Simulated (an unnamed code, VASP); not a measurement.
**Ca2Be: VASP beside the unnamed code**

File INCAR:

```
SYSTEM = Ca2Be
  ALGO = Normal
  EDIFF = 1E-6
  EDIFFG = -0.04
  ENCUT = 600
  GGA = PE
  IBRION = 2
  ISIF = 3
  ISMEAR = 0
  LASPH = .TRUE.
  LCHARG = .FALSE.
  LREAL = .FALSE.
  LWAVE = .FALSE.
  NELM = 80
  NSW = 90
  PREC = Accurate
  SIGMA = 0.1
```

The input KPOINTS:

```
k-points
0
G
  6 6 4
  0 0 0
```

File POSCAR:

```
Ca2Be
1.0
    4.0039203673      0.0000000000      0.0000000000
   -2.0019601837      3.4674967528      0.0000000000
    0.0000000000      0.0000000000      4.3231698318
Ca Be
2 1
Direct
    0.3333333333      0.6666666667      0.5000000000
    0.6666666667      0.3333333333      0.5000000000
    0.0000000000      0.0000000000      0.0000000000
```

Input for the unnamed code:

```yaml
crystal:
  lattice:
    - [4.0039203673, 0.0, 0.0]
    - [-2.0019601837, 3.4674967528, 0.0]
    - [0.0, 0.0, 4.3231698318]
  atoms:
    - { symbol: Ca, position: [0.3333333333, 0.6666666667, 0.5] }
    - { symbol: Ca, position: [0.6666666667, 0.3333333333, 0.5] }
    - { symbol: Be, position: [0.0, 0.0, 0.0] }
basis:
  ecutwfc: 420
kpoints:
  mp_grid: { grid: [6, 6, 4] }
hamiltonian:
  xc: pbe
scf:
  occupations: { method: gaussian, width: 0.1 }
  lower_state_search: "off"
output:
  forces: true
  stress: true
  eigenvalues: true
relax:
  adjacent_minimum: "off"
  f_tol: 0.04
  max_steps: 70
  cell: { stress_tol: 0.4 }
```

Alike in both runs: task relaxation of cell and atoms; functional PBE; k mesh 6 × 6 × 4; occupations gaussian, width 0.1 eV; no spin polarisation.

|  | VASP | unnamed code |
| --- | --- | --- |
| version | VASP 6.6.1 | unnamed code |
| potentials or method | VASP PAW PBE potentials, release 64 (Ca_sv, Be) | scalar-relativistic, plane waves, PAW |
| plane-wave cutoff (eV) | 600 | 420 |
| valence electrons in the cell | 22 | 22 |

```csv
,VASP,unnamed code,unnamed code less VASP
"gap on the k mesh at the Fermi level, each at its own relaxed structure (eV)",none,none,-
relaxed volume (Å³/atom),25.62,25.62,0.000
relaxed cell length with the largest relative difference (Å),3.221,3.224,+0.0024
energy change over the relaxation (meV/atom),-1231,-1209,+22.4
```

A gap of «none» marks a metal or a gap that the smearing closes.

Caveats: the k mesh is coarse (spacing up to 0.36 Å⁻¹), so the values aren't converged; the volume moved by over 15 % (VASP).

Time and hardware:

|  | VASP | unnamed code |
| --- | --- | --- |
| wall time | not given | 20 s |
| run on | 1 core | 1 thread |
| processor | Intel Xeon Platinum 8259CL (Skylake/Cascade Lake) | Arm Neoverse V1 |
| launch command | `mpirun -np 1 vasp_std > vasp.out` | `dft run input.yaml --threads 1 --pin off --max-ram 2560MiB --backend cpu --events-out ev --progress --plain --runs-dir out` |

Each time is that of a single run on a host shared with other jobs, which can slow it. The unnamed code's time covers its whole relaxation, of 12 steps. The unnamed code was a development build. These times show the scale of the cost.
